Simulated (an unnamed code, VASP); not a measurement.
## TaSe2 (1T TaSe2 monolayer): VASP beside the unnamed code

One calculation is typed for both programs; each brings its own data sets. How far apart do they land? Of the first pair: The structure shown is the start of the unnamed-code relaxation below; VASP solves that cell, so the two are compared at the walk's first step.

Method: plane waves, with VASP 6.6.1 beside it; PBE, in the unnamed code.

### 1. Starting point

The cell holds 3 atoms: 1 Ta and 2 Se. Cell: a = 3.979 Å, b = 3.979 Å, c = 16.350 Å, α = 90.0°, β = 90.0°, γ = 120.0°. As first built, before any earlier steps moved the atoms or strained the cell (in the runner's words): own sheet built from covalent radii; start for a relaxation. Vacuum lies along c.

### 2. The unnamed code: relaxation, PBE

The unnamed code runs on its PAW soft_1 files.

The two programs are compared at the cell with which this relaxation starts, whose forces are those of its first step.

File input.yaml:

```yaml
crystal:
  lattice:
    - [3.9788, 0.0, 0.0]
    - [-1.9894, 3.445742, 0.0]
    - [0.0, 0.0, 16.35]
  atoms:
    - { symbol: Ta, position: [0.0, 0.0, 0.5] }
    - { symbol: Se, position: [0.33333333, 0.66666667, 0.60234399] }
    - { symbol: Se, position: [0.66666667, 0.33333333, 0.39765601] }
kpoints:
  mp_grid: { grid: [5, 5, 1] }
scf:
  occupations: { method: fermi_dirac, width: 0.05 }
  max_iter: 100
  lower_state_search: "off"
hamiltonian:
  xc: pbe
  pseudopotentials: { kind: paw, paw: { folder: soft_1 } }
relax:
  adjacent_minimum: "off"
  f_tol: 0.05
  max_steps: 40
  cell: { fix: [c, alpha, beta] }
```

The run is started by

```console
> dft run input.yaml --threads 4 --pin off --max-ram 10240MiB --backend cpu --events-out ev --progress --plain --runs-dir out
```

Numbers of over 12 decimals in the logs are rounded to 6 here.

Log:

```text
Engine: dft, aarch64-unknown-linux-gnu
Pseudopotentials: kind: paw
Pseudopotential: Ta, paw, valence charge 13, recommended cutoff 420 eV (normal), soft_1/Ta.paw
Pseudopotential: Se, paw, valence charge 16, recommended cutoff 420 eV (normal), soft_1/Se.paw
Functional definition: PBE
  parameter kappa = 0.804
  parameter beta = 0.066725
  exchange = pbe_x(kappa = kappa, mu = beta*pi^2/3)
  correlation = pbe_c(beta = beta)
Crystal: 3 atoms, lattice volume = 224.157 Å³
Basis set: ecut = 420 eV, 4399 PW (Γ), exchange–correlation on 54×54×240 points (8 copies of the dense FFT grid, shifted against one another)
Bands: 27, of which v1, the nominal top of the filled ones, is band 23 counted from 1 (22 counted from 0)
Symmetry: 12 space group operations
Space group: P-3m1 (ITA 164), of the structure as read, at distance tolerance 6.1e-5 Å
k-points: 5 of 25
Non-local potential: Ta, projectors of the file, l = 0: 3, l = 1: 2, l = 2: 2, l = 3: 1
Non-local potential: Se, projectors of the file, l = 0: 2, l = 1: 2, l = 2: 3, l = 3: 1
PAW form: soft (Blöchl's): semilocal exchange-correlation on the pseudo side does not see the compensation charge
PAW one-centre angular grid: Ta, 590 points (default); XC on 64 Gauss nodes
PAW one-centre angular grid: Se, 590 points (default); XC on 64 Gauss nodes
Initial density: superposition of atomic densities (neutral atoms: chi_scale 0, normalization atom)
Initial wavefunctions: pseudopotential atomic-orbital guess
Functional: x = pbe(κ = 0.804, μ = 0.219515), c = pbe(β = 0.066725)
SCF iter   1: F=—  HF=-20873.253396 eV  |F-HF|=—  |Δ(HF+E_count)|=         —  Δρ=2.74e-2  dr2=3.83e0  ethr=3.10e-3  ⟨swp⟩=7.4  Hψ=588  notcnv=0
preconditioner: auto → LDOS  [insulator: Δε(μ)=0.270 eV  Ē_g=7.539 eV  σ=0.050 eV  W_gap=0.79  n_scr=40 (ndim 8)  ℏωp=10.2 eV  f_vac=0.595  D(μ)=1.03/eV (n_scr^D=4)  ε∞_Penn≈2.8  β→1.0]
SCF iter   2: F=—  HF=-20872.895741 eV  |F-HF|=—  |Δ(HF+E_count)|=   3.58e-1  Δρ=2.42e-2  dr2=3.40e0  ethr=3.10e-3  ⟨swp⟩=3.2  Hψ=273  notcnv=0
SCF iter   3: F=—  HF=-20872.504342 eV  |F-HF|=—  |Δ(HF+E_count)|=   3.91e-1  Δρ=6.54e-3  dr2=2.78e-1  ethr=3.10e-3  ⟨swp⟩=2.8  Hψ=221  notcnv=0
SCF iter   4: F=—  HF=-20872.471574 eV  |F-HF|=—  |Δ(HF+E_count)|=   3.28e-2  Δρ=2.13e-3  dr2=1.80e-2  ethr=6.18e-4  ⟨swp⟩=2.0  Hψ=209  notcnv=0
SCF iter   5: F=—  HF=-20872.466449 eV  |F-HF|=—  |Δ(HF+E_count)|=   5.13e-3  Δρ=5.69e-4  dr2=4.39e-4  ethr=4.01e-5  ⟨swp⟩=2.6  Hψ=238  notcnv=0
SCF iter   6: F=—  HF=-20872.466862 eV  |F-HF|=—  |Δ(HF+E_count)|=   4.13e-4  Δρ=1.43e-4  dr2=3.61e-5  ethr=9.76e-7  ⟨swp⟩=3.0  Hψ=262  notcnv=0
SCF iter   7: F=—  HF=-20872.466900 eV  |F-HF|=—  |Δ(HF+E_count)|=   3.74e-5  Δρ=4.40e-5  dr2=8.70e-6  ethr=8.03e-8  ⟨swp⟩=3.0  Hψ=255  notcnv=0
SCF iter   8: F=—  HF=-20872.466901 eV  |F-HF|=—  |Δ(HF+E_count)|=   8.36e-7  Δρ=7.32e-6  dr2=8.92e-8  ethr=2.22e-10  ⟨swp⟩=3.6  Hψ=613  notcnv=0
SCF iter   9: F=-20872.466901 eV  HF=-20872.466901 eV  |F-HF|=1.91e-8  |Δ(HF+E_count)|=   1.65e-7  Δρ=2.25e-6  dr2=1.93e-8  ethr=1.98e-10  ⟨swp⟩=5.0  Hψ=496  notcnv=0
SCF 1 converged in 9 iterations: F = -20872.466901 eV  dr2 = 1.93e-8
  greatest PAW one-centre occupation: 1.000 electrons in one spin orbital (limit 2), on the Se atom at site 2 (counted from 0), in its partial waves of l = 2
relax step   1: F+E_penalty+E_count = -20872.46690077 eV  Δ(F+E_penalty+E_count) = +0.000e0 eV  max|allowed force component| = 1.994e0 eV/Å  Δτ_max = 0.0000 Å  P = -6.028 GPa  Ω = 224.157 Å³  fix = [c, alpha, beta]  reactions: c -4.769 GPa  (9 SCF iters, dr2 threshold 1.00e-7 eV, accepted)
[...]
relax step   3: F+E_penalty+E_count = -20873.67768370 eV  Δ(F+E_penalty+E_count) = -3.949e-1 eV  max|allowed force component| = 4.311e-1 eV/Å  Δτ_max = 0.0523 Å  P = -0.714 GPa  Ω = 191.688 Å³  energy of the carried Pulay correction = +8.808e-4 eV  fix = [c, alpha, beta]  reactions: c +1.105 GPa  (6 SCF iters, dr2 threshold 3.00e-7 eV, accepted)
[...]
relax step   4: F+E_penalty+E_count = -20873.80279180 eV  Δ(F+E_penalty+E_count) = -1.251e-1 eV  max|allowed force component| = 1.708e-1 eV/Å  Δτ_max = 0.1347 Å  P = -0.010 GPa  Ω = 171.986 Å³  energy of the carried Pulay correction = +1.486e-3 eV  fix = [c, alpha, beta]  reactions: c -0.531 GPa  (6 SCF iters, dr2 threshold 3.00e-7 eV, accepted)
[...]
relax step   5: F+E_penalty+E_count = -20873.81167662 eV  Δ(F+E_penalty+E_count) = -8.885e-3 eV  max|allowed force component| = 1.725e-2 eV/Å  Δτ_max = 0.0294 Å  P = +0.007 GPa  Ω = 175.309 Å³  energy of the carried Pulay correction = +1.380e-3 eV  fix = [c, alpha, beta]  reactions: c -0.052 GPa  (6 SCF iters, dr2 threshold 3.00e-7 eV, accepted)
[...]
relax step   6: F+E_penalty+E_count = -20873.81044321 eV  Δ(F+E_penalty+E_count) = +1.233e-3 eV  max|allowed force component| = 1.650e-2 eV/Å  Δτ_max = 0.0000 Å  P = +0.006 GPa  Ω = 175.309 Å³  fix = [c, alpha, beta]  reactions: c -0.050 GPa  stress off target by 3.38e-2 GPa on what of the cell is left free  SCF on the basis re-selected at this cell (its energy is not comparable with the rows above)  (6 SCF iters)
basis re-selected at this cell: Δ(F+E_penalty+E_count) = +1.233e-3 eV, ΔP = -0.001 GPa vs the last step (what re-selecting the basis moved, of the pressure what is left beyond the Pulay correction that the steps carried, after the strain that the cell walked since its last selection, with what the two solves' SCF thresholds leave and, on support functions, any second-order correction that the steps lacked; it is no measure of the basis error at this ecutwfc). The dense FFT grid was sized anew with the basis: this SCF ran on 24×24×120 points, the steps before it on 27×27×120, so part of this shift can come from that change (see relax.cell in the input reference). [rest of the remark cut]
SCF converged after 6 iterations
Free energy (F): -20873.810443 eV
Harris-Foulkes:  -20873.810443 eV  (|F-HF|=7.28e-11)
Internal energy: -20873.804375 eV  (E = F + TS)
E sigma→0 (E₀):  -20873.807409 eV
Entropy (-TS):   -0.006068 eV (-2.023 meV/atom)
Fermi energy:    1.486498 eV
--- Per-component energies (eV) ---
  E_band       = -1338.289700
  E_kinetic    = 612.493143
  E_local      = -27893.407146  (includes V_loc(G=0)·N_el)
  E_nonlocal   = -719.732227
  E_hartree    = 13777.699546
  E_xc         = -491.040402
  E_vxc        = -413.838499  (∫ρ·V_xc dr)
  E_paw        = -12564.659042  (= ΣΔE_a)
  E_vpaw       = -479.202848  (= ΣTr[D̂ρ^β])
  E_aug_tail   = -0.000660  (compensation charges beyond the density's cutoff)
  E_ewald      = 6404.842412
  E_smearing   = -0.006068  (= −TS)
  E_closure    = -0.000000  (closes the sum)
  Σ components = -20873.810443   (vs F -20873.810443, Δ=0.00e0)
--- Forces (eV/Å), atoms counted from 1 ---
  atom   1  Ta     0.00000000     0.00000000     0.00000000
  atom   2  Se    -0.00000000    -0.00000000    -0.01649918
  atom   3  Se     0.00000000     0.00000000     0.01649918
  max |Σ_I F_I| component: 1.16e-18 eV/Å
--- Stress (GPa, compression-positive) ---
        0.033799       0.000000       0.000000
        0.000000       0.033799       0.000000
        0.000000       0.000000      -0.049510
  P = ⅓ Tr σ = 0.0060 GPa (0.060 kbar)
--- Relaxed structure (5 steps of the walk, 5 accepted, 1 SCFs on fresh bases) ---
  F+E_penalty+E_count = -20873.81044321 eV   max|allowed force component| = 1.650e-2 eV/Å   (the final SCF, on the basis selected at the relaxed cell)
  cell:  # Å, volume = 175.3090 Å³
    - [3.518665, 0, 0]
    - [-1.759332, 3.047253, 0]
    - [0, 0, 16.35]
  atoms:
    - { symbol: Ta, position: [0, 0, 0.5] }
    - { symbol: Se, position: [0.333333, 0.666667, 0.600285] }
    - { symbol: Se, position: [0.666667, 0.333333, 0.399715] }
```

Elapsed: 3.2 s, on 4 threads of Arm Neoverse V2, shared host; peak memory 0.49 GiB.

### 3. VASP: single point, PBE, start cell, pair 1

The same cell, functional, mesh and smearing now go to VASP, with its own data sets.

Lines of VASP's logs that name or quote its potential files are left out.

File INCAR:

```
SYSTEM = TaSe2
PREC = Accurate
ENCUT = 400
EDIFF = 1E-06
NELM = 120
ISMEAR = -1
SIGMA = 0.05
LREAL = .FALSE.
ALGO = Normal
GGA = PE
NBANDS = 17
LASPH = .TRUE.
LORBIT = 11
LWAVE = .FALSE.
LCHARG = .FALSE.
ISIF = 2
GGA_COMPAT = .FALSE.
```

File POSCAR:

```
TaSe2
1.0
    3.9788000000      0.0000000000      0.0000000000
   -1.9894000000      3.4457420000      0.0000000000
    0.0000000000      0.0000000000     16.3500000000
Ta Se
1 2
Direct
    0.0000000000      0.0000000000      0.5000000000
    0.3333333333      0.6666666667      0.6023439755
    0.6666666667      0.3333333333      0.3976560245
```

File KPOINTS:

```
Automatic mesh
0
Gamma
5 5 1
0 0 0
```

PAW data sets: Ta_pv and Se (PBE family, release 64).

The run is started by

```console
> mpirun -np 1 vasp_std
```

Log:

```text
[banner, memory and clock lines left out]
running    1 mpi-ranks, on    1 nodes
 distrk:  each k-point on    1 cores,    1 groups
 distr:  one band on    1 cores,    1 groups

 POSCAR found type information on POSCAR TaSe
 POSCAR found :  2 types and       3 ions
 LDA part: xc-table for (Slater+PW92), standard interpolation
 POSCAR, INCAR and KPOINTS ok, starting setup
 FFT: planning ... GRIDC
 FFT: planning ... GRID_SOFT
 FFT: planning ... GRID
 WAVECAR not read
 entering main loop
       N       E                     dE             d eps       ncg     rms          rms(c)
DAV:   1     0.991605241868E+02    0.99161E+02   -0.90420E+03   210   0.817E+02
DAV:   2    -0.116953056426E+02   -0.11086E+03   -0.10948E+03   231   0.177E+02
DAV:   3    -0.219589947972E+02   -0.10264E+02   -0.10087E+02   233   0.512E+01
DAV:   4    -0.221437658197E+02   -0.18477E+00   -0.18388E+00   235   0.761E+00
DAV:   5    -0.221473811583E+02   -0.36153E-02   -0.36065E-02   252   0.101E+00    0.930E+00
DAV:   7    -0.199016380360E+02    0.98694E-01   -0.13853E+00   216   0.511E+00    0.215E+00
DAV:   8    -0.198712719012E+02    0.30366E-01   -0.22098E-01   194   0.279E+00    0.387E-01
DAV:   9    -0.198694139537E+02    0.18579E-02   -0.19220E-02   232   0.829E-01    0.226E-01
DAV:  10    -0.198687914510E+02    0.62250E-03   -0.26805E-03   226   0.290E-01    0.888E-02
DAV:  11    -0.198684885946E+02    0.30286E-03   -0.10442E-03   208   0.164E-01    0.382E-02
DAV:  12    -0.198684344664E+02    0.54128E-04   -0.20727E-04   219   0.645E-02    0.214E-02
DAV:  13    -0.198684554005E+02   -0.20934E-04   -0.17303E-04   195   0.506E-02    0.102E-02
DAV:  14    -0.198684965937E+02   -0.41193E-04   -0.40640E-05   199   0.299E-02    0.113E-02
DAV:  15    -0.198685414685E+02   -0.44875E-04   -0.12236E-05   201   0.157E-02    0.219E-03
DAV:  16    -0.198685829135E+02   -0.41445E-04   -0.16352E-06   186   0.473E-03    0.312E-03
DAV:  17    -0.198686384818E+02   -0.55568E-04   -0.31139E-06   190   0.761E-03    0.201E-03
DAV:  18    -0.198686446750E+02   -0.61932E-05   -0.64496E-07   153   0.429E-03    0.679E-04
DAV:  19    -0.198686505837E+02   -0.59087E-05   -0.33410E-07   140   0.191E-03    0.291E-04
DAV:  20    -0.198686507688E+02   -0.18509E-06   -0.14219E-08    92   0.498E-04
   1 F= -.19868651E+02 E0= -.19862260E+02  d E =-.127812E-01
```

Hardware: 1 MPI rank of AMD EPYC 9R45 (Zen 5), shared host.

OUTCAR, selected parts (step 3):

```text
ion  position               nearest neighbor table
   1  0.000  0.000  0.500-   2 2.84   3 2.84   3 2.84   2 2.84   3 2.84   2 2.84
   2  0.333  0.667  0.602-   1 2.84   1 2.84   1 2.84
   3  0.667  0.333  0.398-   1 2.84   1 2.84   1 2.84

  LATTYP: Found a hexagonal cell.
 ALAT       =     3.9788000000
 C/A-ratio  =     4.1092791797

 Subroutine GETGRP returns: Found 12 space group operations
 (whereof 12 operations were pure point group operations)

The static configuration has the point symmetry D_3d.

 Found      5 irreducible k-points:

   k-points           NKPTS =      5   k-points in BZ     NKDIM =      5   number of bands    NBANDS=     17

   dimension x,y,z NGX =    28 NGY =   28 NGZ =  108
   dimension x,y,z NGXF=    56 NGYF=   56 NGZF=  216

   ENCUT  =  400.0 eV  29.40 Ry    5.42 a.u.   6.49  6.49 26.66*2*pi/ulx,y,z

   NELECT =      23.0000    total number of electrons

 k-points in reciprocal lattice and weights: Automatic mesh
   0.00000000  0.00000000  0.00000000       0.040
   0.20000000  0.00000000  0.00000000       0.240
   0.40000000  0.00000000  0.00000000       0.240
   0.20000000  0.20000000  0.00000000       0.240
   0.40000000  0.20000000  0.00000000       0.240

 average (electrostatic) potential at core
       1 -46.8641       2 -60.4645       3 -60.4645

 E-fermi :  -2.1638

 k-point     1 :       0.0000    0.0000    0.0000
  band No.  band energies     occupation
    ...
      9      -3.7715      2.00000
     10      -2.8947      2.00000
     11      -2.8947      2.00000
     12      -2.1584      0.94578
     13      -2.1584      0.94578
     14      -1.8304      0.00254
     15       0.6563      0.00000
     16       0.6563      0.00000
     17       0.7366      0.00000

 k-point     2 :       0.2000    0.0000    0.0000
  band No.  band energies     occupation
    ...
      8      -4.9251      2.00000
      9      -4.6498      2.00000
     10      -3.6040      2.00000
     11      -3.5487      2.00000
     12      -2.2875      1.84438
     13      -1.4657      0.00000
     14      -1.1391      0.00000
     15      -0.0138      0.00000
     16       0.5681      0.00000
     17       1.9048      0.00000

 k-point     3 :       0.4000    0.0000    0.0000
  band No.  band energies     occupation
    ...
      8      -5.1188      2.00000
      9      -4.9416      2.00000
     10      -4.1889      2.00000
     11      -3.8851      2.00000
     12      -2.6004      1.99968
     13      -1.1934      0.00000
     14      -0.9519      0.00000
     15       0.7747      0.00000
     16       0.8608      0.00000
     17       1.6510      0.00000

  Total       -9.3124868     -9.3124875     -6.6663893     -0.0000000     -0.0000000      0.0000000
  in kB      -66.5615811    -66.5615859    -47.6484337     -0.0000000     -0.0000000      0.0000000
  external PRESSURE =     -60.2572002 kB  Pullay stress =       0.0000000 kB

  energy-cutoff  :      400.00
  volume of cell :      224.16
      direct lattice vectors                 reciprocal lattice vectors
     3.978800000  0.000000000  0.000000000     0.251332060  0.145106627  0.000000000
    -1.989400000  3.445742000  0.000000000     0.000000000  0.290213255  0.000000000
     0.000000000  0.000000000 16.350000000     0.000000000  0.000000000  0.061162080

 POSITION                                       TOTAL-FORCE (eV/Angst)
 -----------------------------------------------------------------------------------
      0.00000      0.00000      8.17500        -0.000000      0.000000      0.000000
     -0.00000      2.29716      9.84832         0.000000      0.000000     -1.985549
      1.98940      1.14858      6.50168         0.000000     -0.000000      1.985549
 -----------------------------------------------------------------------------------
    total drift:                                0.000000     -0.000000      0.000000

  FREE ENERGIE OF THE ION-ELECTRON SYSTEM (eV)
  ---------------------------------------------------
  free  energy   TOTEN  =       -19.8686507688 eV

  energy  without entropy=      -19.8558695452  energy(sigma->0) =      -19.86226016

 total charge
# of ion       s       p       d       tot
------------------------------------------
    1        0.276   6.085   1.999   8.360
    2        1.471   2.252   0.026   3.749
    3        1.471   2.252   0.026   3.749
--------------------------------------------------
tot          3.217  10.589   2.051  15.857

[... 2 further parts left out ...]
```

### 4. Comparison

Known differences besides the potentials themselves: the data sets hold 45 valence electrons in the unnamed code (on its PAW soft_1 files) and 23 in VASP; the cutoff is 420 eV in the unnamed code and 400 eV in VASP. Total energies have different zeros and are not compared.

Forces (eV/Å; atoms numbered as in POSCAR):

```tsv
atom	unnamed code x, y, z	VASP x, y, z
Ta1	0.000, 0.000, 0.000	0.000, 0.000, 0.000
Se2	0.000, 0.000, -1.994	0.000, 0.000, -1.986
Se3	0.000, 0.000, 1.994	0.000, 0.000, 1.986
```

The forces differ by 3.8 meV/Å r.m.s., which is 0.4 % of the r.m.s. force of 0.936 eV/Å (both taken over all components). Where the cell holds vacuum, a pressure given here is an average over it and none of the material.

### 5. The unnamed code: relaxation, PBE

This run makes the geometry at which the two programs are then compared.

The structure compared here is the end of the unnamed-code relaxation.

This is the run of step 2 again, met here at its other cell.

### 6. VASP: single point, PBE, cell relaxed in part, pair 2

The same cell, functional, mesh and smearing now go to VASP, with its own data sets.

INCAR, as its differences from that of step 3:

```diff
@@ -2,3 +2,3 @@
 PREC = Accurate
-ENCUT = 400
+ENCUT = 500
 EDIFF = 1E-06
```

File POSCAR:

```
TaSe2
1.0
    3.5186647294      0.0000000000      0.0000000000
   -1.7593323647      3.0472530431      0.0000000000
    0.0000000000      0.0000000000     16.3500000000
Ta Se
1 2
Direct
    0.0000000000      0.0000000000      0.5000000000
    0.3333333333      0.6666666667      0.6002850619
    0.6666666667      0.3333333333      0.3997149381
```

KPOINTS is that of step 3.

The run is started by

```console
> mpirun -np 1 vasp_std
```

Log:

```text
[... set-up lines as in an earlier step ...]
 entering main loop
       N       E                     dE             d eps       ncg     rms          rms(c)
DAV:   1     0.124436525282E+03    0.12444E+03   -0.10329E+04   210   0.991E+02
DAV:   2    -0.120288013590E+02   -0.13647E+03   -0.13455E+03   214   0.217E+02
DAV:   3    -0.223126205175E+02   -0.10284E+02   -0.10248E+02   234   0.568E+01
DAV:   4    -0.224761669816E+02   -0.16355E+00   -0.16331E+00   244   0.782E+00
[...]
DAV:  19    -0.212009003805E+02   -0.12671E-05   -0.62142E-08   186   0.113E-03    0.361E-04
DAV:  20    -0.212009020639E+02   -0.16834E-05   -0.94107E-08   161   0.851E-04    0.263E-04
DAV:  21    -0.212009021621E+02   -0.98224E-07   -0.38449E-09   147   0.280E-04
   1 F= -.21200902E+02 E0= -.21197836E+02  d E =-.613265E-02
```

Hardware: 1 MPI rank of AMD EPYC 9R45 (Zen 5), shared host.

OUTCAR, selected parts (step 6):

```text
  Total        0.1042936      0.1042936      0.0379353     -0.0000000     -0.0000000      0.0000000
  in kB        0.9531563      0.9531563      0.3466966     -0.0000000     -0.0000000      0.0000000
  external PRESSURE =       0.7510031 kB  Pullay stress =       0.0000000 kB

 POSITION                                       TOTAL-FORCE (eV/Angst)
 -----------------------------------------------------------------------------------
      0.00000      0.00000      8.17500        -0.000000      0.000000      0.000000
     -0.00000      2.03150      9.81466        -0.000000      0.000000      0.013891
      1.75933      1.01575      6.53534         0.000000     -0.000000     -0.013891
 -----------------------------------------------------------------------------------
    total drift:                               -0.000000      0.000000     -0.000000

  FREE ENERGIE OF THE ION-ELECTRON SYSTEM (eV)
  ---------------------------------------------------
  free  energy   TOTEN  =       -21.2009021621 eV

  energy  without entropy=      -21.1947695112  energy(sigma->0) =      -21.19783584

[... 1 part as in an earlier step ...]

[... 2 further parts left out ...]
[key lines of the parts left out:]
E-fermi :  -1.0520
```

### 7. Side by side

What differs besides the data sets and the points named for the pairs above, as far as they apply: the data sets hold 45 valence electrons in the unnamed code (on its PAW soft_1 files) and 23 in VASP; the cutoff is 420 eV in the unnamed code and 500 eV in VASP; the unnamed code's pressure holds a Pulay correction, VASP's none. Total energies have different zeros and are not compared.

The two programs side by side:

```tsv
quantity	unnamed code	VASP	difference
pressure (GPa)	0.01	0.08	-0.07
```

The largest component of a force difference here is 30 meV/Å. Where the cell holds vacuum, a pressure given here is an average over it and none of the material.

### 8. Further runs

Further runs change the set-up of one program: the unnamed code's method, potentials or start, or VASP's data sets, cutoff or form of LDA. The table gives the unnamed code less VASP for each quantity, since a change that brings one quantity closer may part another.

```tsv
run	r.m.s. force difference (meV/Å)	pressure (GPa)
as above	14	-0.069
VASP with the data sets Ta and Se_sv_GW and a cutoff of 620 eV	32	0.65
```

[end of part 1 of 2]

[Lines on the potential files, build, host, timing and source positions are cut from VASP's logs without a mark.]

[Logs are printed without paths, hosts, clocks, repeated set-up lines and the standing remarks that a program may print on its own settings, such as how far it seeks lower states.]

[Hosts, paths, dates, database ids (printed as entryN), source tags and the programs' standing remarks are cut or masked in the printed files.]

[VASP runs that did not converge can be left out without a line of their own.]
